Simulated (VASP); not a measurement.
VASP input:

**INCAR**
```
LWAVE = .FALSE.
LASPH = .TRUE.
ALGO = Normal   # blocked Davidson
LMAXMIX = 6   # l cut-off of mixed one-centre charges
LCHARG = .FALSE.
SIGMA = 0.02
NELM = 100
SYSTEM = HgSe
ISMEAR = -1   # Fermi-Dirac
PREC = Accurate
LREAL = .FALSE.   # projection in real space or not
ISIF = 2
GGA = PE   # PBE
EDIFF = 1E-6   # SCF stop (eV)
ENCUT = 300   # plane-wave cut-off (eV)
```

**KPOINTS**
```
Regular mesh
0
G
 6 6 6
0 0 0
```

**POSCAR**
```
HgSe
1
    0.0000000000     3.0287520000     3.0287520000
    3.0287520000     0.0000000000     3.0287520000
    3.0287520000     3.0287520000     0.0000000000
Hg Se
1 1
Direct
 -0.0080490000  -0.0011180000   0.0153660000
  0.2580490000   0.2511180000   0.2346340000
```

POTCAR, in this order: Hg Se (PBE.64 set). Program: vasp_std.

Question: Write an equivalent input for the unnamed code.

Answer: One equivalent input (not run):
Unnamed-code input:
```yaml
crystal:
  lattice:
    - [0.0000000, 3.0287520, 3.0287520]
    - [3.0287520, 0.0000000, 3.0287520]
    - [3.0287520, 3.0287520, 0.0000000]
  atoms:
    - { symbol: Hg, position: [-0.0080490, -0.0011180, 0.0153660] }
    - { symbol: Se, position: [0.2580490, 0.2511180, 0.2346340] }
kpoints:
  mp_grid: { grid: [6, 6, 6] }
hamiltonian:
  xc: pbe
  pseudopotentials: { kind: paw }
scf:
  occupations: { method: fermi_dirac, width: 0.02 }
  max_iter: 100
output: { forces: true, stress: true, eigenvalues: true }
```
Limits of the translation: each code has its own PAW files, so the cut-off isn't converted (ENCUT is set for VASP's; basis.ecutwfc is left out, and the unnamed code then takes the one that its files recommend); the unnamed code stops its SCF on the density residual and VASP on the energy change (EDIFF).

The structure is a typed HgSe crystal (F-43m). The cell was not relaxed at this level, atoms are displaced from their ideal sites.
